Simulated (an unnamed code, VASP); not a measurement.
# InGaSbAs in two plane-wave programs, part 2 of 2

One calculation is typed for both programs; each brings its own data sets. How far apart do they land? The cell is generated by rule, not measured, and may not be a known phase. The cell is taken from a series of runs on this material, whose earlier steps may have relaxed, scaled, displaced or heated it; both programs get it as it stands.

VASP 6.6.1 and the unnamed code.

So far. Step 3 (VASP: single point, PBEsol, pair 1): The run ends at a pressure of -0.01 GPa, with forces up to 0.012 eV/Å.

The structure was built from a prototype and need not be the compound's stable phase.

## Step 5: unnamed code: single point, PBEsol, pair 2

Level of this step: the unnamed code beside VASP: Kohn-Sham DFT, plane waves, PBEsol (unnamed code).

A single point takes one fixed geometry, so differences don't come from the geometry; what else differs is listed under the comparison. This pair takes another cell of the material, with 12 atoms against 8 for the pair before.

The cell is taken from a series of runs on this material, whose earlier steps may have relaxed, scaled, displaced or heated it; both programs get it as it stands.

input.yaml

```yaml
crystal:
  lattice:
    - [4.3244176376, 0.0, 0.0]
    - [0.0, 4.3081066435, 0.0]
    - [0.0, 0.0, 18.2789629918]
  atoms:
    - { symbol: In, position: [0.0, 0.0, 0.0456762845] }
    - { symbol: As, position: [0.5, 0.0, 0.1282157335] }
    - { symbol: In, position: [0.5, 0.5, 0.2117598197] }
    - { symbol: As, position: [0.0, 0.5, 0.2943052575] }
    - { symbol: In, position: [0.0, 0.0, 0.3775476629] }
    - { symbol: As, position: [0.5, 0.0, 0.4609264676] }
    - { symbol: Ga, position: [0.5, 0.5, 0.5328379677] }
    - { symbol: Sb, position: [0.0, 0.5, 0.6160493881] }
    - { symbol: Ga, position: [0.0, 0.0, 0.6996675144] }
    - { symbol: Sb, position: [0.5, 0.0, 0.7829389936] }
    - { symbol: Ga, position: [0.5, 0.5, 0.8669398482] }
    - { symbol: Sb, position: [0.0, 0.5, 0.9494028476] }
kpoints:
  mp_grid: { grid: [6, 6, 2] }
  band_path:
    path:
      - [[0.0, 0.0, 0.0], [0.5, 0.0, 0.0], [0.5, 0.5, 0.0], [0.0, 0.5, 0.0], [0.0, 0.0, 0.0], [0.0, 0.0, 0.5], [0.5, 0.0, 0.5], [0.5, 0.5, 0.5], [0.0, 0.5, 0.5], [0.0, 0.0, 0.5]]
      - [[0.5, 0.0, 0.0], [0.5, 0.0, 0.5]]
      - [[0.0, 0.5, 0.0], [0.0, 0.5, 0.5]]
      - [[0.5, 0.5, 0.0], [0.5, 0.5, 0.5]]
    npoints: 10
hamiltonian:
  xc: pbesol
scf:
  occupations: { method: fermi_dirac, width: 0.02 }
  n_extra_bands: 8
output:
  eigenvalues: true
  write_density: true
  write_potential: true
  elf: true
  volumetric_format: npy
```

Run with:

```console
dft run input.yaml --threads 3 --pin off --max-ram 92160MiB --backend cuda --devices 1 --max-vram 13GiB --events-out ev --progress --plain --runs-dir out
```

Numbers of over 12 decimals in the logs are rounded to 6 here.

Log:

```text
[...]
GPUs: using 1 of 1 available (devices: 1).
[...]
GPU FFT provider: cuFFT
GPU libraries: cuBLAS 13.8.2, cuFFT 12.4.0, cuSOLVER 12.3.4
Crystal: 12 atoms, lattice volume = 340.538 Å³
Basis set: ecut = 420 eV, 6657 PW (Γ)
Bands: 92, of which v1, the nominal top of the filled ones, is band 84 counted from 1 (83 counted from 0)
Symmetry: 4 space group operations
[...]
k-points: 32 of 72
[...]
--- Band table (eV; the first three rows and the last of 32) ---
  k-point 0: bands = [... 80 lower, 6.6566, 7.2507, 7.4987, 7.5543, 7.7112, 8.5967, 8.6543, 8.8881, ... 4 higher]
  k-point 1: bands = [... 80 lower, 6.9953, 7.0319, 7.3925, 7.6037, 8.4096, 8.5478, 8.6491, 8.7724, ... 4 higher]
  k-point 2: bands = [... 80 lower, 6.6502, 6.7010, 6.9654, 7.4405, 8.6749, 8.9094, 9.0630, 9.1205, ... 4 higher]
  k-point 31: bands = [... 80 lower, 4.9183, 4.9602, 4.9642, 4.9956, 9.1278, 9.1918, 9.2222, 9.2820, ... 4 higher]
[key lines of the parts left out:]
SCF converged after 8 iterations
Free energy (F): -61470.941807 eV
Fermi energy:    7.679131 eV
```

It took 14 s on 1 × NVIDIA H100 80GB HBM3 (shared by up to 6 runs) with 3 threads of AMD EPYC 7R13 (Zen 3), shared host; peak memory 1.4 GiB.

## Step 6: VASP: single point, PBEsol, pair 2

The same cell, functional, mesh and smearing now go to VASP, with its own data sets.

INCAR

```
SYSTEM = InGaSbAs
PREC = Accurate
ENCUT = 400
EDIFF = 1E-06
NELM = 120
ISMEAR = -1
SIGMA = 0.02
LREAL = .FALSE.
ALGO = Normal
GGA = PS
NBANDS = 66
LORBIT = 11
LWAVE = .FALSE.
LCHARG = .FALSE.
ISIF = 2
LASPH = .TRUE.
GGA_COMPAT = .FALSE.
KPAR = 2
```

POSCAR

```
InGaSbAs
1.0
    4.3244176376      0.0000000000      0.0000000000
    0.0000000000      4.3081066435      0.0000000000
    0.0000000000      0.0000000000     18.2789629918
In As Ga Sb
3 3 3 3
Direct
    0.0000000000      0.0000000000      0.0456762845
    0.5000000000      0.5000000000      0.2117598197
    0.0000000000      0.0000000000      0.3775476629
    0.5000000000      0.0000000000      0.1282157335
    0.0000000000      0.5000000000      0.2943052575
    0.5000000000      0.0000000000      0.4609264676
    0.5000000000      0.5000000000      0.5328379677
    0.0000000000      0.0000000000      0.6996675144
    0.5000000000      0.5000000000      0.8669398482
    0.0000000000      0.5000000000      0.6160493881
    0.5000000000      0.0000000000      0.7829389936
    0.0000000000      0.5000000000      0.9494028476
```

KPOINTS

```
Automatic mesh
0
Gamma
6 6 2
0 0 0
```

PAW data sets: In_d, As, Ga_d and Sb (PBE family, release 64).

Run with:

```console
mpirun -np 2 vasp_std
```

Log:

```text
[banner, memory and clock lines left out]
running    2 mpi-ranks, on    1 nodes
[...]
[... a notice as in an earlier step ...]

 LDA part: xc-table for (Slater+PW92), standard interpolation
 POSCAR, INCAR and KPOINTS ok, starting setup
[...]
entering main loop
       N       E                     dE             d eps       ncg     rms          rms(c)
DAV:   1     0.963686545236E+03    0.96369E+03   -0.39677E+04  4272   0.167E+03
DAV:   2     0.112175178241E+03   -0.85151E+03   -0.82646E+03  4522   0.471E+02
DAV:   3    -0.398211932529E+02   -0.15200E+03   -0.14615E+03  4902   0.191E+02
DAV:   4    -0.504567792136E+02   -0.10636E+02   -0.10490E+02  5128   0.495E+01
[...]
DAV:  13    -0.497858419132E+02   -0.49957E-05   -0.19401E-05  5546   0.211E-02    0.118E-02
DAV:  14    -0.497858431938E+02   -0.12806E-05   -0.31260E-06  4164   0.123E-02    0.499E-03
DAV:  15    -0.497858436036E+02   -0.40987E-06   -0.62121E-07  2846   0.491E-03
   1 F= -.49785844E+02 E0= -.49785535E+02  d E =-.618078E-03
```

Parts of OUTCAR (step 6):

```text
  Total        0.0096765     -0.0152015     -0.0114139      0.0000000      0.0000000      0.0000000
  in kB        0.0455266     -0.0715206     -0.0537007      0.0000000      0.0000000      0.0000000
  external PRESSURE =      -0.0265649 kB  Pullay stress =       0.0000000 kB

 POSITION                                       TOTAL-FORCE (eV/Angst)
 -----------------------------------------------------------------------------------
      0.00000      0.00000      0.83492         0.000000      0.000000     -0.010190
      2.16221      2.15405      3.87075         0.000000      0.000000     -0.003639
      0.00000      0.00000      6.90118         0.000000      0.000000     -0.003728
      2.16221      0.00000      2.34365         0.000000      0.000000      0.004340
      0.00000      2.15405      5.37959         0.000000      0.000000      0.005635
      2.16221      0.00000      8.42526         0.000000      0.000000      0.004262
      2.16221      2.15405      9.73973         0.000000      0.000000     -0.002505
      0.00000      0.00000     12.78920         0.000000      0.000000     -0.007212
      2.16221      2.15405     15.84676         0.000000      0.000000     -0.007964
      0.00000      2.15405     11.26074         0.000000      0.000000      0.006394
      2.16221      0.00000     14.31131         0.000000      0.000000      0.004455
      0.00000      2.15405     17.35410         0.000000      0.000000      0.010151
 -----------------------------------------------------------------------------------
    total drift:                                0.000000      0.000000      0.001440

  FREE ENERGIE OF THE ION-ELECTRON SYSTEM (eV)
  ---------------------------------------------------
  free  energy   TOTEN  =       -49.7858436036 eV

  energy  without entropy=      -49.7852255254  energy(sigma->0) =      -49.78553456

[... 3 further parts left out ...]
[key lines of the parts left out:]
E-fermi :   4.6266
```

The run ends at a pressure of 0.00 GPa, with forces up to 0.010 eV/Å.

## Step 7: Comparison

What differs besides the data sets and the points named for the pairs above, as far as they apply: the data sets hold 168 valence electrons in the unnamed code (on its default PAW (the set named soft_2) files) and 108 in VASP. Total energies have different zeros and are not compared.

Compared:

```csv
quantity,unnamed code,VASP,difference
gap on the k mesh (eV),0.084,0.085,0.000
```

A gap on the mesh is an upper bound, since the band edges may lie between its points.

## Step 8: Results

```json
{"difference in gap on the k mesh (single point, PBEsol, pair 1)": "-2.6e-4 eV", "difference in gap on the k mesh (single point, PBEsol, pair 2)": "-3.4e-4 eV"}
```

**Reading.** The difference in gap on the k mesh is -3.4e-4 eV (single point, PBEsol, pair 2), within the 0.08 eV picked in this series as the mark of a large difference. The data sets hold unlike numbers of valence electrons (112 in the unnamed code and 72 in VASP and 168 in the unnamed code and 108 in VASP), so part of the differences may come from the potentials. Such differences can come from data sets, numerical settings and the points named under the comparisons, not from the functional's error against experiment.

[Lines on the potential files, build, host, timing and source positions are cut from VASP's logs without a mark.]

[Logs are printed without paths, hosts, clocks, repeated set-up lines and the standing remarks that a program may print on its own settings, such as how far it seeks lower states.]

[Hosts, paths, dates, database ids (printed as entryN), source tags and the programs' standing remarks are cut or masked in the printed files.]

[VASP runs that did not converge can be left out without a line of their own.]
